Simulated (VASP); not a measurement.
Level of theory: vdW-DF2, VASP's PBE PAW potentials (set 64) (plane waves; VASP 6.6.1).

A VASP calculation is set up with these files.

### POSCAR
```
Cd
1
    1.4900000000    -2.5807560000     0.0000000000
    1.4900000000     2.5807560000     0.0000000000
    0.0000000000     0.0000000000     5.6200000000
Cd
2
Direct
  0.3333330000   0.6666670000   0.2500000000
  0.6666670000   0.3333330000   0.7500000000
```

INCAR:
```
! general
SYSTEM    =  Cd
PREC      =  Accurate
ENCUT     =  520
LREAL     =  .FALSE.
LASPH     =  .TRUE.

! electronic loop
EDIFF     =  1E-6
NELM      =  100
ALGO      =  Normal
LMAXMIX   =  4

! smearing
ISMEAR    =  1
SIGMA     =  0.1

! functional
GGA       =  ML
LUSE_VDW  =  .TRUE.
AGGAC     =  0.0
ZAB_VDW   =  -1.8867

! ions
IBRION    =  2
NSW       =  60
ISIF      =  3
EDIFFG    =  -0.01

! output
LWAVE     =  .FALSE.
LCHARG    =  .FALSE.
```

File KPOINTS:
```
K-points
0
Gamma
13 13 6
0 0 0
```

POTCAR, in this order: Cd (PBE.64 set). Program: vasp_std.

Energy and stress use the plane-wave basis of the starting cell. Energies count from the reference atom of the PBE potential, not from a free atom in vdW-DF2, so they aren't cohesive energies and their sign says nothing about binding.

Problem. Predict the energy per atom (σ→0), volume per atom, band gap (on the k-mesh).

Solution. 
```json
{
  "energy per atom (σ→0)": "256.4 kJ/mol of atoms",
  "band gap (on the k-mesh)": "none (metal, semimetal or under 0.01 eV)",
  "volume_per_atom": "29.08 Å³/atom"
}
```

**OSZICAR**
```
...
   5 F= 0.53146445E+01 E0= 0.53146632E+01  d E =-.313697E+00
       N       E                     dE             d eps       ncg     rms          rms(c)
DAV:   1     0.531449693889E+01   -0.14742E-03   -0.58352E-03  2816   0.699E-01    0.582E-02
DAV:   2     0.531457744127E+01    0.80502E-04   -0.81828E-05  2896   0.123E-01    0.314E-02
DAV:   3     0.531461664249E+01    0.39201E-04   -0.41673E-05  2888   0.633E-02    0.116E-02
DAV:   4     0.531462070670E+01    0.40642E-05   -0.76728E-06  3000   0.283E-02    0.548E-03
DAV:   5     0.531462081748E+01    0.11078E-06   -0.58380E-07  1344   0.896E-03
   6 F= 0.53146208E+01 E0= 0.53146389E+01  d E =-.236583E-04
```

The crystal is elemental Cd in the hcp structure. This run relaxes it. Symmetry was kept, so distortions that lower it aren't found.
